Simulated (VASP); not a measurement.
Set up this calculation in VASP 6.6.1, as the native input.

```
Task                   : single point
Functional             : PBE
Potentials or basis    : VASP PAW PBE potentials, release 64 (Y_sv, Pb_d, F)
Cutoff                 : 520 eV
k mesh                 : 8 × 8 × 8
Occupations            : gaussian, width 0.1 eV
Spin                   : no spin polarisation
Dipole correction      : no
Further INCAR settings : ALGO = Fast; EDIFF = 1e-06; NBANDS = 33
```

The structure of Y2PbF2 lies in POSCAR:

```
Y2PbF2
1.0
    4.6841825666      0.0000000000      0.0000000000
    0.0000000000      4.6841825666      0.0000000000
    0.0000000000      0.0000000000      4.6136175909
Y Pb F
2 1 2
Direct
    0.5000000000      0.0000000000      0.5000000000
    0.0000000000      0.5000000000      0.5000000000
    0.0000000000      0.0000000000      0.0000000000
    0.5000000000      0.5000000000      0.7350896667
    0.5000000000      0.5000000000      0.2649103333
```

The cell was built by a generator and needn't be a form met in nature.

The cell isn't the ideal one: species swapped into the BaP2Pd2 type (P4/mmm, No. 123).

The input as run:

INCAR

```
SYSTEM = Y2PbF2
  ALGO = Fast
  EDIFF = 1E-6
  ENCUT = 520
  GGA = PE
  ISIF = 2
  ISMEAR = 0
  LASPH = .TRUE.
  LCHARG = .TRUE.
  LELF = .TRUE.
  LREAL = .FALSE.
  LVHAR = .TRUE.
  LWAVE = .FALSE.
  NBANDS = 33
  NELM = 80
  PREC = Accurate
  SIGMA = 0.1
```

KPOINTS

```
k-points
0
G
  8 8 8
  0 0 0
```

Potentials or basis: VASP PAW PBE potentials, release 64 (Y_sv, Pb_d, F).

The run is started by

```console
$ cat potpaw_PBE.64/Y_sv/POTCAR potpaw_PBE.64/Pb_d/POTCAR potpaw_PBE.64/F/POTCAR > POTCAR
$ mpirun -np 1 vasp_std > vasp.out
```

It gave:

```
Pressure               : -0.1 GPa
Band gap on the k mesh : none (metal or under the smearing width)
```

It took 7 min on 1 thread of Intel(R) Xeon(R) 6975P-C (Granite Rapids), with other jobs on the host, peak memory 0.4 GiB.
